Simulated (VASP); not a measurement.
All values below come from PBE GGA, VASP's PBE PAW potentials (set 64) (plane waves; VASP).

VASP input:

File KPOINTS:
```
Automatic
0
G
6 5 8
0 0 0
```

**POSCAR**
```
FeS2
1.0
  4.4392763557   0.0000000000   0.0000000000
  0.0000000000   5.4105709351   0.0000000000
  0.0000000000   0.0000000000   3.3905521955
Fe S
2 4
Cart
  2.2196381778   2.7052854675   1.6952760978
  0.0000000000   0.0000000000   0.0000000000
  1.3299628034   4.7514551838   1.6952760978
  3.1093135523   0.6591157513   1.6952760978
  3.5496009813   3.3644012189   0.0000000000
  0.8896753744   2.0461697162   0.0000000000
```

### INCAR
```
SYSTEM = FeS2
PREC = Normal
ENCUT = 400
EDIFF = 1E-5
NELM = 100
ALGO = Fast
LREAL = .FALSE.
LASPH = .TRUE.
ISMEAR = 0
SIGMA = 0.05
GGA = PE
LMAXMIX = 4
LWAVE = .FALSE.
LCHARG = .FALSE.
NELMIN = 4
IBRION = 2
ISIF = 2
NSW = 20
EDIFFG = -0.03
```

POTCAR, in this order: Fe S (PBE.64 set). Program: vasp_std.

Output

OSZICAR:
```
       N       E                     dE             d eps       ncg     rms          rms(c)
DAV:   1     0.307124010999E+03    0.30712E+03   -0.15369E+04  2880   0.140E+03
DAV:   2     0.392565829730E+01   -0.30320E+03   -0.29753E+03  2896   0.360E+02
DAV:   3    -0.375292060068E+02   -0.41455E+02   -0.40552E+02  4464   0.133E+02
DAV:   4    -0.392657992274E+02   -0.17366E+01   -0.17291E+01  3976   0.293E+01
DAV:   5    -0.393223438600E+02   -0.56545E-01   -0.56477E-01  4304   0.503E+00    0.276E+01
RMM:   6    -0.449382278618E+02   -0.56159E+01   -0.95239E+01  3001   0.112E+02    0.324E+01
RMM:   7    -0.359689039070E+02    0.89693E+01   -0.30177E+01  2883   0.724E+01    0.793E+00
RMM:   8    -0.360540280472E+02   -0.85124E-01   -0.17750E+00  3004   0.905E+00    0.466E+00
RMM:   9    -0.360611918554E+02   -0.71638E-02   -0.84692E-01  3316   0.793E+00    0.126E+00
RMM:  10    -0.360911491386E+02   -0.29957E-01   -0.35033E-01  3736   0.263E+00    0.827E-01
RMM:  11    -0.360880699093E+02    0.30792E-02   -0.31929E-02  3266   0.131E+00    0.345E-01
RMM:  12    -0.360894398028E+02   -0.13699E-02   -0.14120E-02  3917   0.587E-01    0.309E-01
RMM:  13    -0.360892117426E+02    0.22806E-03   -0.24233E-03  3233   0.383E-01    0.811E-02
RMM:  14    -0.360892060913E+02    0.56513E-05   -0.14180E-03  3521   0.178E-01    0.220E-02
RMM:  15    -0.360892314037E+02   -0.25312E-04   -0.36003E-04  3560   0.919E-02    0.198E-02
RMM:  16    -0.360892316691E+02   -0.26541E-06   -0.37999E-05  1989   0.428E-02
   1 F= -.36089232E+02 E0= -.36089232E+02  d E =-.360892E+02
       N       E                     dE             d eps       ncg     rms          rms(c)
DAV:   1    -0.360936829199E+02   -0.44515E-02   -0.99675E-01  3632   0.504E+00    0.868E-01
RMM:   2    -0.360993142139E+02   -0.56313E-02   -0.61844E-02  3130   0.248E+00    0.416E-01
RMM:   3    -0.361019842945E+02   -0.26701E-02   -0.25451E-02  3512   0.119E+00    0.225E-01
RMM:   4    -0.361017343837E+02    0.24991E-03   -0.46219E-03  3157   0.713E-01    0.132E-01
RMM:   5    -0.361015737818E+02    0.16060E-03   -0.96130E-04  3198   0.265E-01    0.706E-02
RMM:   6    -0.361016381447E+02   -0.64363E-04   -0.10872E-03  3451   0.173E-01    0.465E-02
RMM:   7    -0.361016325600E+02    0.55847E-05   -0.15497E-04  3102   0.863E-02    0.418E-02
RMM:   8    -0.361016565650E+02   -0.24005E-04   -0.32236E-05  1973   0.342E-02    0.496E-02
RMM:   9    -0.361015982242E+02    0.58341E-04   -0.52684E-04  4444   0.116E-01    0.185E-02
RMM:  10    -0.361015958631E+02    0.23611E-05   -0.79696E-06  1679   0.269E-02
   2 F= -.36101596E+02 E0= -.36101596E+02  d E =-.123642E-01
       N       E                     dE             d eps       ncg     rms          rms(c)
DAV:   1    -0.361006045380E+02    0.99369E-03   -0.41701E-01  3096   0.326E+00    0.541E-01
RMM:   2    -0.361030014757E+02   -0.23969E-02   -0.25840E-02  3161   0.164E+00    0.255E-01
RMM:   3    -0.361040596992E+02   -0.10582E-02   -0.10176E-02  3523   0.720E-01    0.135E-01
RMM:   4    -0.361039999584E+02    0.59741E-04   -0.17808E-03  3171   0.442E-01    0.870E-02
RMM:   5    -0.361039342005E+02    0.65758E-04   -0.42327E-04  3144   0.179E-01    0.464E-02
RMM:   6    -0.361039662964E+02   -0.32096E-04   -0.51155E-04  3418   0.121E-01    0.351E-02
RMM:   7    -0.361039702095E+02   -0.39131E-05   -0.83464E-05  2605   0.609E-02
   3 F= -.36103970E+02 E0= -.36103970E+02  d E =-.147385E-01
       N       E                     dE             d eps       ncg     rms          rms(c)
DAV:   1    -0.361039591048E+02    0.71916E-05   -0.26674E-03  3784   0.265E-01    0.753E-02
RMM:   2    -0.361039363085E+02    0.22796E-04   -0.36583E-04  3346   0.156E-01    0.328E-02
RMM:   3    -0.361039476648E+02   -0.11356E-04   -0.17693E-04  3042   0.901E-02    0.183E-02
RMM:   4    -0.361039467650E+02    0.89984E-06   -0.30577E-05  1885   0.604E-02
   4 F= -.36103947E+02 E0= -.36103947E+02  d E =-.147151E-01
       N       E                     dE             d eps       ncg     rms          rms(c)
DAV:   1    -0.361039601929E+02   -0.12528E-04   -0.13302E-02  3304   0.601E-01    0.697E-02
RMM:   2    -0.361040314081E+02   -0.71215E-04   -0.86183E-04  3052   0.305E-01    0.313E-02
RMM:   3    -0.361040713602E+02   -0.39952E-04   -0.38178E-04  3049   0.122E-01    0.251E-02
RMM:   4    -0.361040725254E+02   -0.11652E-05   -0.38974E-05  1958   0.558E-02
   5 F= -.36104073E+02 E0= -.36104073E+02  d E =-.125760E-03
```

### OUTCAR
```
------------------------ aborting loop because EDIFF is reached ----------------------------------------
  FORCE on cell =-STRESS in cart. coord.  units (eV):
  Direction    XX          YY          ZZ          XY          YZ          ZX
  --------------------------------------------------------------------------------------
  Total       -0.0761046     -0.0202420     -0.0276244      0.0000000      0.0000000      0.0000000
  in kB       -1.4972548     -0.3982333     -0.5434734      0.0000000      0.0000000      0.0000000
  external PRESSURE =      -0.8129872 kB  Pullay stress =       0.0000000 kB
  volume of cell :       81.44
      direct lattice vectors                 reciprocal lattice vectors
     4.439276356  0.000000000  0.000000000     0.225261939  0.000000000  0.000000000
     0.000000000  5.410570935  0.000000000     0.000000000  0.184823379  0.000000000
     0.000000000  0.000000000  3.390552196     0.000000000  0.000000000  0.294937209
  FREE ENERGIE OF THE ION-ELECTRON SYSTEM (eV)
  ---------------------------------------------------
  free  energy   TOTEN  =       -36.1040725254 eV

  energy  without entropy=      -36.1040725254  energy(sigma->0) =      -36.10407253

 reached required accuracy - stopping structural energy minimisation
```
(Selected blocks of OUTCAR.)

### CONTCAR
```
FeS2
   1.00000000000000
     4.4392763556999997    0.0000000000000000    0.0000000000000000
     0.0000000000000000    5.4105709351000000    0.0000000000000000
     0.0000000000000000    0.0000000000000000    3.3905521955000002
  Fe              S
     2     4
Direct
     0.5000000000000000    0.5000000000000000    0.5000000000000000
     1.0000000000000000    0.0000000000000000    0.0000000000000000
     0.2946886514851468    0.8757776207943115    0.5000000000000000
     0.7053113485148532    0.1242223792056885    0.5000000000000000
     0.7946886514851468    0.6242223792056885    0.0000000000000000
     0.2053113485148532    0.3757776207943115    0.0000000000000000
```

The structure comes from a computed database's FeS2 entry (Pnnm); how it stands against other phases isn't given here. This run relaxes the ions in a fixed cell. Symmetry was kept, so distortions that lower it aren't found. The run is not spin-polarised, so no magnetic state was tried.
